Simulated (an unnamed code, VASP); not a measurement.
# Hf2CCl2 (Hf2CCl2 MXene monolayer): VASP beside the unnamed code, part 2 of 2

One calculation is typed for both programs; each brings its own data sets. How far apart do they land? Of the first pair: The structure shown is the start of the unnamed-code relaxation below; VASP solves that cell, so the two are compared at the walk's first step.

VASP 6.6.1 and the unnamed code.

So far: The structure; the unnamed code: relaxation, PBE with D3(BJ); VASP: single point, PBE with D3(BJ), start cell, pair 1.

**4. Comparison**

Known differences besides the potentials themselves: the unnamed code cuts the interaction across the vacuum, VASP repeats the sheet with a dipole correction (LDIPOL); the data sets hold 70 valence electrons in the unnamed code (on its default PAW (the set named soft_2) files) and 38 in VASP; the cutoff is 420 eV in the unnamed code and 520 eV in VASP. Total energies have different zeros and are not compared.

Forces (eV/Å; atoms numbered as in POSCAR):

```csv
atom,"unnamed code x, y, z","VASP x, y, z"
Cl1,"0.000, 0.000, -0.442","0.000, 0.000, -0.381"
Cl2,"0.000, 0.000, 0.442","0.000, 0.000, 0.381"
Hf3,"0.000, 0.000, 2.087","0.000, 0.000, 2.118"
Hf4,"0.000, 0.000, -2.087","0.000, 0.000, -2.118"
C5,"0.000, 0.000, 0.000","0.000, 0.000, 0.000"
```

The forces differ by 25 meV/Å r.m.s., which is 3.1 % of the r.m.s. force of 0.786 eV/Å (both taken over all components). Where the cell holds vacuum, a pressure given here is an average over it and none of the material.

**5. What the set-up changes**

Further runs change the set-up of one program: the unnamed code's method, potentials or start, or VASP's data sets, cutoff or form of LDA. The table gives that difference for each run.

```csv
run,r.m.s. force difference (meV/Å)
as above,25
"VASP with the data sets Cl, Hf_sv and C",17
```

**6. The unnamed code: relaxation, PBE with D3(BJ)**

This run makes the geometry at which the two programs are then compared.

The structure compared here is the end of the unnamed-code relaxation.

This is the run of step 2 again, met here at its other cell.

**7. VASP: single point, PBE with D3(BJ), relaxed cell, pair 2**

The same cell, functional, mesh and smearing now go to VASP, with its own data sets.

Contents of INCAR:

```
SYSTEM = Hf2CCl2
PREC = Accurate
ENCUT = 520
EDIFF = 1E-06
NELM = 120
ISMEAR = -1
SIGMA = 0.05
LREAL = .FALSE.
ALGO = Normal
GGA = PE
IVDW = 12
NBANDS = 25
LASPH = .TRUE.
LORBIT = 11
LWAVE = .FALSE.
LCHARG = .FALSE.
ISIF = 2
LDIPOL = .TRUE.
IDIPOL = 3
DIPOL = 0.5 0.5 0.5
LVHAR = .TRUE.
GGA_COMPAT = .FALSE.
NELMDL = -8
KPAR = 2
```

Contents of POSCAR:

```
Hf2CCl2
1.0
    3.3785808906      0.0000000000      0.0000000000
   -1.6892904453      2.9259368800      0.0000000000
    0.0000000000      0.0000000000     43.2328385146
Cl Hf C
2 2 1
Direct
    0.3333333333      0.6666666667      0.4315565574
    0.6666666667      0.3333333333      0.5684434426
    0.6666666667      0.3333333333      0.4729404264
    0.3333333333      0.6666666667      0.5270595736
    0.0000000000      0.0000000000      0.5000000000
```

Contents of KPOINTS:

```
Automatic mesh
0
Gamma
12 12 1
0 0 0
```

PAW data sets: Cl, Hf_pv and C (PBE family, release 64).

Run with:

```
$ mpirun -np 2 vasp_std
```

Numbers of over 12 decimals in the logs are rounded to 6 here.

What it wrote:

```text
[... set-up lines as in an earlier step ...]
 entering main loop
       N       E                     dE             d eps       ncg     rms          rms(c)
DAV:   1     0.258885012393E+03    0.25889E+03   -0.16980E+04  1230   0.113E+03
DAV:   2    -0.839986881750E+01   -0.26728E+03   -0.26150E+03  1435   0.227E+02
DAV:   3    -0.448314290843E+02   -0.36432E+02   -0.36220E+02  1187   0.820E+01
DAV:   4    -0.458601934509E+02   -0.10288E+01   -0.10250E+01  1355   0.159E+01
[...]
DAV:  24    -0.400855696775E+02   -0.87124E-05   -0.15054E-07   850   0.122E-03    0.905E-04
DAV:  25    -0.400855720581E+02   -0.23806E-05   -0.35027E-08   796   0.584E-04    0.455E-04
DAV:  26    -0.400855730075E+02   -0.94939E-06   -0.12457E-08   751   0.313E-04
   1 F= -.41388226E+02 E0= -.41384855E+02  d E =-.674185E-02
```

Parts of OUTCAR (step 7):

```text
 Edisp (eV)   -1.30265

  Total      -0.38395    -0.38395    -0.50444     0.00000     0.00000    -0.00000
  in kB      -1.43936    -1.43936    -1.89105     0.00000     0.00000    -0.00000
  external pressure =       -1.59 kB  Pullay stress =        0.00 kB

 POSITION                                       TOTAL-FORCE (eV/Angst)
 -----------------------------------------------------------------------------------
     -0.00000      1.95062     18.65741         0.000000      0.000000      0.058194
      1.68929      0.97531     24.57542        -0.000000     -0.000000     -0.058194
      1.68929      0.97531     20.44656         0.000000     -0.000000      0.052720
     -0.00000      1.95062     22.78628        -0.000000      0.000000     -0.052720
      0.00000      0.00000     21.61642         0.000000      0.000000      0.000000
 -----------------------------------------------------------------------------------
    total drift:                                0.000000      0.000000      0.000000

  FREE ENERGIE OF THE ION-ELECTRON SYSTEM (eV)
  ---------------------------------------------------
  free  energy   TOTEN  =       -41.3882255795 eV

  energy  without entropy=      -41.3814837309  energy(sigma->0) =      -41.38485466

[... 1 part as in an earlier step ...]

[... 2 further parts left out ...]
[key lines of the parts left out:]
E-fermi :  -1.8221
```

**8. Side by side**

What differs besides the data sets and the points named for the pairs above, as far as they apply: the data sets hold 70 valence electrons in the unnamed code (on its default PAW (the set named soft_2) files) and 38 in VASP. Total energies have different zeros and are not compared.

Forces (eV/Å; atoms numbered as in POSCAR):

```csv
atom,"unnamed code x, y, z","VASP x, y, z"
Cl1,"0.000, 0.000, 0.000","0.000, 0.000, 0.058"
Cl2,"0.000, 0.000, 0.000","0.000, 0.000, -0.058"
Hf3,"0.000, 0.000, 0.002","0.000, 0.000, 0.053"
Hf4,"0.000, 0.000, -0.002","0.000, 0.000, -0.053"
C5,"0.000, 0.000, 0.000","0.000, 0.000, 0.000"
```

The forces differ by 28 meV/Å r.m.s., where the r.m.s. force is 0.001 eV/Å in the unnamed code and 0.029 eV/Å in VASP: the atoms lie near their places of rest in the unnamed code, so a percentage would say little (all taken over all components). Where the cell holds vacuum, a pressure given here is an average over it and none of the material.

**9. Summary of results**

* r.m.s. force difference (single point, PBE with D3(BJ), start cell, pair 1): 3.1 % of the r.m.s. force
* r.m.s. force difference (single point, PBE with D3(BJ), relaxed cell, pair 2): 28 meV/Å

**Reading.** The r.m.s. force difference is 28 meV/Å (single point, PBE with D3(BJ), relaxed cell, pair 2), beyond the 12 meV/Å picked in this series as the mark of a large difference. The data sets hold unlike numbers of valence electrons (70 in the unnamed code and 38 in VASP), so part of the differences may come from the potentials. Single point, PBE with D3(BJ), start cell, pair 1, VASP with the data sets Cl, Hf_sv and C: r.m.s. force difference goes from 25 to 17 meV/Å. What causes the difference of the single point, PBE with D3(BJ), relaxed cell, pair 2 pair stays open here. How closely two codes agree says nothing of how well the functional describes the real material.

[Lines on the potential files, build, host, timing and source positions are cut from VASP's logs without a mark.]

[Logs are printed without paths, hosts, clocks, repeated set-up lines and the standing remarks that a program may print on its own settings, such as how far it seeks lower states.]

[Hosts, paths, dates, database ids (printed as entryN), source tags and the programs' standing remarks are cut or masked in the printed files.]

[VASP runs that did not converge can be left out without a line of their own.]
